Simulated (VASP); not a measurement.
Method: LDA (Ceperley-Alder, Perdew-Zunger), VASP's LDA PAW potentials (set 64) (plane waves; VASP 6.6.1).

The input files of a VASP run:

### KPOINTS
```
k-points along high-symmetry lines
15
Line-mode
Reciprocal
  0.000000   0.000000   0.000000 ! GAMMA
  0.500000   0.000000   0.500000 ! X

  0.500000   0.000000   0.500000 ! X
  0.625000   0.250000   0.625000 ! U

  0.375000   0.375000   0.750000 ! K
  0.000000   0.000000   0.000000 ! GAMMA

  0.000000   0.000000   0.000000 ! GAMMA
  0.500000   0.500000   0.500000 ! L

  0.500000   0.500000   0.500000 ! L
  0.500000   0.250000   0.750000 ! W

  0.500000   0.250000   0.750000 ! W
  0.500000   0.000000   0.500000 ! X
```

### INCAR
```
# general
SYSTEM   =  Pb
PREC     =  Accurate
ENCUT    =  400
LREAL    =  .FALSE.
LASPH    =  .TRUE.
ICHARG   =  11

# electronic loop
EDIFF    =  1E-7
NELM     =  100
ALGO     =  Normal
LMAXMIX  =  4

# smearing
ISMEAR   =  0
SIGMA    =  0.05

# output
LWAVE    =  .FALSE.
LCHARG   =  .FALSE.
LORBIT   =  11
```

**POSCAR**
```
Pb
1
   -0.0000000000     2.4444870762     2.4444870762
    2.4444870762     0.0000000000     2.4444870762
    2.4444870762     2.4444870762    -0.0000000000
Pb
1
Direct
  0.0000000000   0.0000000000   0.0000000000
```

POTCAR, in this order: Pb_d (LDA.64 set). Program: vasp_std. Read from the step before: CHGCAR.

What VASP printed:

**OSZICAR**
```
       N       E                     dE             d eps       ncg     rms          rms(c)
DAV:   1     0.942690257599E+02    0.94269E+02   -0.64275E+03  2046   0.125E+03
DAV:   2    -0.372550367071E+00   -0.94642E+02   -0.92766E+02  2058   0.302E+02
DAV:   3    -0.456898132038E+01   -0.41964E+01   -0.41801E+01  2335   0.761E+01
DAV:   4    -0.465700469057E+01   -0.88023E-01   -0.87991E-01  2403   0.117E+01
DAV:   5    -0.466103520264E+01   -0.40305E-02   -0.40304E-02  2516   0.214E+00
DAV:   6    -0.466119656313E+01   -0.16136E-03   -0.16136E-03  2671   0.359E-01
DAV:   7    -0.466119804647E+01   -0.14833E-05   -0.14839E-05  2560   0.343E-02
DAV:   8    -0.466119808255E+01   -0.36073E-07   -0.36180E-07  1798   0.439E-03
   1 F= -.46611981E+01 E0= -.46604335E+01  d E =-.152918E-02
```

**OUTCAR**
```
 val. band max:        7.7028007843   @ k =   0.5000   0.2321   0.7321

 cond. band min:       7.7406421050   @ k =   0.5000   0.1429   0.6429



 k-point     1 :       0.0000    0.0000    0.0000
  band No.  band energies     occupation
      1      -9.6006      2.00000
      2      -9.6006      2.00000
      3      -9.6006      2.00000
      4      -9.4408      2.00000
      5      -9.4408      2.00000
      6      -4.5883      2.00000
      7      15.0817      0.00000
      8      15.0817      0.00000
      9      15.0817      0.00000
     10      17.2821      0.00000
     11      19.3820      0.00000

 k-point     2 :       0.0357    0.0000    0.0357
  band No.  band energies     occupation
      1      -9.6030      2.00000
      2      -9.5965      2.00000
      3      -9.5965      2.00000
      4      -9.4432      2.00000
      5      -9.4391      2.00000
      6      -4.5543      2.00000
      7      14.8468      0.00000
      8      14.9187      0.00000
      9      14.9187      0.00000
     10      17.1665      0.00000
     11      19.6516      0.00000

 k-point     3 :       0.0714    0.0000    0.0714
  band No.  band energies     occupation
      1      -9.6099      2.00000
      2      -9.5844      2.00000
      3      -9.5844      2.00000
      4      -9.4505      2.00000
      5      -9.4339      2.00000
      6      -4.4523      2.00000
      7      14.2664      0.00000
      8      14.4937      0.00000
      9      14.4937      0.00000
     10      16.8811      0.00000
     11      20.1282      0.00000

 k-point     4 :       0.1071    0.0000    0.1071
  band No.  band energies     occupation
      1      -9.6212      2.00000
      2      -9.5648      2.00000
      3      -9.5648      2.00000
      4      -9.4626      2.00000
      5      -9.4257      2.00000
      6      -4.2822      2.00000
      7      13.5169      0.00000
      8      13.9236      0.00000
      9      13.9236      0.00000
     10      16.5244      0.00000
...
```

The density is held fixed in this step, so its total energy and stress have no physical meaning. Unless said otherwise, spin-orbit coupling is left out, though it shifts the bands of the heavy elements here.

The compound is Pb in the fcc structure. It was relaxed first. It is a metal: the "val. band max" and "cond. band min" in the log are only the levels nearest the Fermi level at the sampled k-points, and their spacing is no band gap.
